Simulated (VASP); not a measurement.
```xyz
2
Lattice="0.0406 2.0277 2.0277 2.0683 0.0000 2.0683 2.0277 2.0277 0.0406" Properties=species:S:1:pos:R:3 pbc="T T T"
Li     0.0000     0.0000     0.0000
F      2.0683     2.0277     2.0683
```

These are PBE GGA, VASP's PBE PAW potentials (set 64) (plane waves; VASP 6.6.1) values and carry that method's errors. Run with 600 eV cut-off, 10×10×10 Γ-centred mesh, Gaussian smearing of 0.050 eV, potentials Li_sv F.

Give the stress tensor in GPa (positive for a compressed cell).

```
-0.05   0.00  -2.44
 0.00  -0.22   0.00
-2.44   0.00  -0.05
```
The pressure is its mean diagonal, -0.11 GPa.

The compound is LiF in the rock salt structure. This cell was strained or had an atom moved on purpose.
